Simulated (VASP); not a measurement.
VASP input:

**POSCAR**
```
PtTe2
1
    2.0150000000    -3.4900820000     0.0000000000
    2.0150000000     3.4900820000     0.0000000000
    0.0000000000     0.0000000000     5.2200000000
Te Pt
2 1
Direct
  0.3333330000   0.6666670000   0.2540000000
  0.6666670000   0.3333330000   0.7460000000
  0.0000000000   0.0000000000   0.0000000000
```

File KPOINTS:
```
Automatic mesh
0
Gamma
7 7 5
0 0 0
```

### INCAR
```
SYSTEM = PtTe2
PREC = Accurate
ENCUT = 520
EDIFF = 1E-6
NELM = 60
ALGO = Normal
LREAL = .FALSE.
LASPH = .TRUE.
ISMEAR = 1
SIGMA = 0.1
GGA = PE
LMAXMIX = 6
LWAVE = .FALSE.
LCHARG = .FALSE.
ISIF = 2
```

POTCAR, in this order: Pt Te (PBE.64 set). Program: vasp_std.

### Question
Does this input run properly? What does VASP do?

### Answer
There is a fault: POTCAR lists the elements in another order than POSCAR. The run ends without an error. Against the sound run, the pressure decreases by 12.09 GPa.

**standard output**
```
 POSCAR found type information on POSCAR TePt
 POSCAR found :  2 types and       3 ions
 Reading from existing POTCAR
 Reading from existing POTCAR
 WARNING: type information on POSCAR and POTCAR are incompatible
 POTCAR overwrites the type information in POSCAR
 typ   1 type information:  Te Pt
 WARNING: type information on POSCAR and POTCAR are incompatible
 POTCAR overwrites the type information in POSCAR
 typ   2 type information:  Pt Te
 LDA part: xc-table for (Slater+PW92), standard interpolation
 POSCAR, INCAR and KPOINTS ok, starting setup
 WAVECAR not read
 entering main loop
       N       E                     dE             d eps       ncg     rms          rms(c)
DAV:   1     0.130352796777E+03    0.13035E+03   -0.11709E+04  1088   0.133E+03
DAV:   2    -0.926100787035E+01   -0.13961E+03   -0.13573E+03  1343   0.248E+02
DAV:   3    -0.142899592917E+02   -0.50290E+01   -0.49480E+01  1288   0.451E+01
DAV:   4    -0.143537362771E+02   -0.63777E-01   -0.63070E-01  1217   0.553E+00
DAV:   5    -0.143547545798E+02   -0.10183E-02   -0.10180E-02  1287   0.754E-01    0.109E+01
DAV:   6    -0.141333403613E+02    0.22141E+00   -0.71703E-01  1127   0.629E+00    0.650E+00
DAV:   7    -0.140895828430E+02    0.43758E-01   -0.12186E-01  1131   0.195E+00    0.212E+00
DAV:   8    -0.140866338060E+02    0.29490E-02   -0.33287E-02  1168   0.139E+00    0.938E-01
DAV:   9    -0.140863202721E+02    0.31353E-03   -0.89046E-04  1275   0.206E-01    0.606E-01
DAV:  10    -0.140858532299E+02    0.46704E-03   -0.20012E-03  1142   0.282E-01    0.155E-01
DAV:  11    -0.140858625554E+02   -0.93255E-05   -0.44903E-05  1233   0.478E-02    0.178E-02
DAV:  12    -0.140858640196E+02   -0.14642E-05   -0.21672E-06  1005   0.103E-02    0.493E-03
DAV:  13    -0.140858639283E+02    0.91271E-07   -0.79506E-07   576   0.726E-03
   1 F= -.14085864E+02 E0= -.14085754E+02  d E =-.330352E-03
```

OUTCAR:
```
------------------------ aborting loop because EDIFF is reached ----------------------------------------
  FORCE on cell =-STRESS in cart. coord.  units (eV):
  Direction    XX          YY          ZZ          XY          YZ          ZX
  --------------------------------------------------------------------------------------
  Total       -2.5524439     -2.5524434     -3.6371163      0.0000000     -0.0000000     -0.0000000
  in kB      -55.7000537    -55.7000417    -79.3700393      0.0000000     -0.0000000     -0.0000000
  external PRESSURE =     -63.5900449 kB  Pullay stress =       0.0000000 kB
  volume of cell :       73.42
      direct lattice vectors                 reciprocal lattice vectors
     2.015000000 -3.490082000  0.000000000     0.248138958 -0.143263110  0.000000000
     2.015000000  3.490082000  0.000000000     0.248138958  0.143263110  0.000000000
     0.000000000  0.000000000  5.220000000     0.000000000  0.000000000  0.191570881
  FREE ENERGIE OF THE ION-ELECTRON SYSTEM (eV)
  ---------------------------------------------------
  free  energy   TOTEN  =       -14.0858639283 eV

  energy  without entropy=      -14.0855335762  energy(sigma->0) =      -14.08575381
```
(Selected blocks of OUTCAR.)

To mend it, use POTCAR Te Pt of the PBE.64 set.

The mended run (PBE GGA, plane waves, VASP's PBE PAW potentials (set 64)) converges, and its OSZICAR ends with
```
   1 F= -.13497163E+02 E0= -.13496189E+02  d E =-.292211E-02
```

The compound is PtTe2 in the 1T layered structure. The cell was not relaxed at this level.
